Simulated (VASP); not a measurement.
These are PBEsol GGA, VASP's PBE PAW potentials (set 64) (plane waves; VASP) values and carry that method's errors.

VASP ran on this input.

**KPOINTS**
```
k-points along high-symmetry lines
10
Line-mode
Reciprocal
  0.000000   0.000000   0.000000 ! GAMMA
  0.000000   0.000000   0.500000 ! X

  0.000000   0.000000   0.500000 ! X
  0.250000   0.250000   0.250000 ! P

  0.250000   0.250000   0.250000 ! P
  0.000000   0.500000   0.000000 ! N

  0.000000   0.500000   0.000000 ! N
  0.000000   0.000000   0.000000 ! GAMMA

  0.000000   0.000000   0.000000 ! GAMMA
  0.500000   0.500000  -0.500000 ! M

  0.500000   0.500000  -0.500000 ! M
  0.277434   0.722566  -0.277434 ! S

 -0.277434   0.277434   0.277434 ! S_0
  0.000000   0.000000   0.000000 ! GAMMA

  0.000000   0.000000   0.500000 ! X
 -0.054867   0.054867   0.500000 ! R

  0.500000   0.500000  -0.054867 ! G
  0.500000   0.500000  -0.500000 ! M
```

**INCAR**
```
SYSTEM = HgF
PREC = Accurate; ENCUT = 520; LREAL = F
LASPH = T; ICHARG = 11
EDIFF = 1E-7; NELM = 100; ALGO = Normal
LMAXMIX = 6
ISMEAR = 0; SIGMA = 0.05
GGA = PS
LWAVE = F; LCHARG = F; LORBIT = 11
```

POSCAR:
```
HgF
1
   -1.8235344579     1.8235344579     5.4897800156
    1.8235344579    -1.8235344579     5.4897800156
    1.8235344579     1.8235344579    -5.4897800156
Hg F
2 2
Direct
  0.8842775200   0.8842775200   0.0000000000
  0.1157224800   0.1157224800   0.0000000000
  0.6876601508   0.6876601508   0.0000000000
  0.3123398492   0.3123398492   0.0000000000
```

POTCAR, in this order: Hg F (PBE.64 set). Program: vasp_std. Read from the step before: CHGCAR.

Output of the run:

**OSZICAR**
```
       N       E                     dE             d eps       ncg     rms          rms(c)
DAV:   1     0.313581052980E+03    0.31358E+03   -0.20792E+04  4140   0.161E+03
DAV:   2     0.585611803546E+01   -0.30772E+03   -0.29865E+03  4688   0.406E+02
DAV:   3    -0.980370207231E+01   -0.15660E+02   -0.15613E+02  4742   0.956E+01
DAV:   4    -0.990773326435E+01   -0.10403E+00   -0.10398E+00  4511   0.799E+00
DAV:   5    -0.990841191468E+01   -0.67865E-03   -0.67839E-03  4868   0.552E-01
DAV:   6    -0.990842008919E+01   -0.81745E-05   -0.81731E-05  4540   0.495E-02
DAV:   7    -0.990842027362E+01   -0.18443E-06   -0.18447E-06  4817   0.555E-03
DAV:   8    -0.990842027904E+01   -0.54206E-08   -0.53752E-08  3314   0.761E-04
   1 F= -.99084203E+01 E0= -.99084203E+01  d E =-.159817E-10
```

### OUTCAR
```
 val. band max:       -0.6567832058   @ k =  -0.0549   0.0549   0.5000

 cond. band min:       0.7803128642   @ k =   0.5000   0.5000  -0.5000



 k-point     1 :       0.0000    0.0000    0.0000
  band No.  band energies     occupation
      1     -22.0650      2.00000
      2     -21.6423      2.00000
      3      -7.3174      2.00000
      4      -5.5814      2.00000
      5      -5.5814      2.00000
      6      -5.4505      2.00000
      7      -5.3084      2.00000
      8      -5.3084      2.00000
      9      -5.2748      2.00000
     10      -4.9571      2.00000
     11      -4.8780      2.00000
     12      -4.6514      2.00000
     13      -4.2745      2.00000
     14      -4.2563      2.00000
     15      -2.9918      2.00000
     16      -2.7649      2.00000
     17      -2.7649      2.00000
     18      -2.7625      2.00000
     19      -2.7625      2.00000
     20       3.0784      0.00000
     21       5.4445      0.00000
     22       9.1139      0.00000
     23       9.1139      0.00000

 k-point     2 :       0.0000    0.0000    0.0556
  band No.  band energies     occupation
      1     -22.0568      2.00000
      2     -21.6462      2.00000
      3      -7.3095      2.00000
      4      -5.6053      2.00000
      5      -5.5947      2.00000
      6      -5.4275      2.00000
      7      -5.3968      2.00000
      8      -5.3330      2.00000
      9      -5.1873      2.00000
     10      -4.9616      2.00000
     11      -4.9217      2.00000
     12      -4.6477      2.00000
     13      -4.2670      2.00000
     14      -4.2328      2.00000
     15      -3.2044      2.00000
     16      -2.7628      2.00000
     17      -2.7626      2.00000
     18      -2.7106      2.00000
     19      -2.4560      2.00000
     20       3.1110      0.00000
     21       5.5150      0.00000
     22       8.7426      0.00000
     23       8.7548      0.00000

 k-point     3 :       0.0000    0.0000    0.1111
  band No.  band energies     occupation
...
```

The density is held fixed in this step, so its total energy and stress have no physical meaning. Unless said otherwise, spin-orbit coupling is left out, though it shifts the bands of the heavy elements here.

The structure comes from a computed database's HgF entry (I4/mmm); how it stands against other phases isn't given here. It was relaxed first.
